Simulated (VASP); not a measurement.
Given:

```
Ta
1.0
   -1.65257     1.65257     1.65257
    1.65257    -1.65257     1.65257
    1.65257     1.65257    -1.65257
Ta
1
Direct
  0.00000   0.00000   0.00000
```

Calculation: r2SCAN meta-GGA, VASP's PBE PAW potentials (set 64) (plane waves; VASP). Numerical set-up: 480 eV cut-off, 18×18×18 Γ-centred mesh, first-order Methfessel-Paxton smearing of 0.10 eV, potentials Ta_pv.

Each row applies one change to this cell, which was relaxed at other settings and keeps the small stress of the first row; at a fixed cut-off the stress holds a Pulay part, so it need not integrate to ΔE exactly. Stress is in GPa, positive when the cell is compressed.

```json
[
 {"change": "none", "ΔE (meV/atom)": "0.0", "σxx": "0.49", "σyy": "0.49", "σzz": "0.49", "largest shear component, with its sign (GPa)": "0.00", "largest force (eV/Å)": "0.000"},
 {"change": "uniaxial strain of +0.5 % along z", "ΔE (meV/atom)": "0.2", "σxx": "-0.28", "σyy": "-0.28", "σzz": "-1.02", "largest shear component, with its sign (GPa)": "0.00", "largest force (eV/Å)": "0.000"},
 {"change": "uniaxial strain of -0.5 % along z", "ΔE (meV/atom)": "0.8", "σxx": "1.30", "σyy": "1.30", "σzz": "2.04", "largest shear component, with its sign (GPa)": "0.00", "largest force (eV/Å)": "0.000"},
 {"change": "uniaxial strain of +1.0 % along z", "ΔE (meV/atom)": "1.2", "σxx": "-1.06", "σyy": "-1.06", "σzz": "-2.42", "largest shear component, with its sign (GPa)": "0.00", "largest force (eV/Å)": "0.000"},
 {"change": "uniaxial strain of -1.0 % along z", "ΔE (meV/atom)": "2.4", "σxx": "2.18", "σyy": "2.18", "σzz": "3.55", "largest shear component, with its sign (GPa)": "0.00", "largest force (eV/Å)": "0.000"},
 {"change": "uniaxial strain of +1.5 % along z", "ΔE (meV/atom)": "3.0", "σxx": "-1.82", "σyy": "-1.82", "σzz": "-3.67", "largest shear component, with its sign (GPa)": "0.00", "largest force (eV/Å)": "0.000"},
 {"change": "uniaxial strain of -1.5 % along z", "ΔE (meV/atom)": "___", "σxx": "___", "σyy": "___", "σzz": "___", "largest shear component, with its sign (GPa)": "___", "largest force (eV/Å)": "___"},
 {"change": "uniaxial strain of +2.0 % along z", "ΔE (meV/atom)": "5.5", "σxx": "-2.61", "σyy": "-2.61", "σzz": "-4.83", "largest shear component, with its sign (GPa)": "0.00", "largest force (eV/Å)": "0.000"},
 {"change": "uniaxial strain of -2.0 % along z", "ΔE (meV/atom)": "8.2", "σxx": "4.11", "σyy": "4.11", "σzz": "6.34", "largest shear component, with its sign (GPa)": "0.00", "largest force (eV/Å)": "0.000"},
 {"change": "uniaxial strain of +2.5 % along z", "ΔE (meV/atom)": "8.5", "σxx": "-3.40", "σyy": "-3.40", "σzz": "-5.94", "largest shear component, with its sign (GPa)": "0.00", "largest force (eV/Å)": "0.000"},
 {"change": "uniaxial strain of -2.5 % along z", "ΔE (meV/atom)": "12.1", "σxx": "5.12", "σyy": "5.12", "σzz": "7.73", "largest shear component, with its sign (GPa)": "0.00", "largest force (eV/Å)": "0.000"},
 {"change": "uniaxial strain of +3.0 % along z", "ΔE (meV/atom)": "12.1", "σxx": "-4.15", "σyy": "-4.15", "σzz": "-7.03", "largest shear component, with its sign (GPa)": "0.00", "largest force (eV/Å)": "0.000"},
 {"change": "uniaxial strain of -3.0 % along z", "ΔE (meV/atom)": "___", "σxx": "___", "σyy": "___", "σzz": "___", "largest shear component, with its sign (GPa)": "___", "largest force (eV/Å)": "___"}
]
```

Problem. Some entries are withheld; supply them.

Solution. 
- uniaxial strain of -3.0 % along z, ΔE (meV/atom): 16.9
- uniaxial strain of -3.0 % along z, σxx: 6.13
- uniaxial strain of -3.0 % along z, σyy: 6.13
- uniaxial strain of -3.0 % along z, σzz: 9.18
- uniaxial strain of -3.0 % along z, largest shear component, with its sign (GPa): 0.00
- uniaxial strain of -3.0 % along z, largest force (eV/Å): 0.000
- uniaxial strain of -1.5 % along z, ΔE (meV/atom): 4.9
- uniaxial strain of -1.5 % along z, σxx: 3.12
- uniaxial strain of -1.5 % along z, σyy: 3.12
- uniaxial strain of -1.5 % along z, σzz: 4.97
- uniaxial strain of -1.5 % along z, largest shear component, with its sign (GPa): 0.00
- uniaxial strain of -1.5 % along z, largest force (eV/Å): 0.000

Failed runs are left out, and for metals the shear rows, which the mesh's noise covers.

The compound is Ta in the bcc structure.
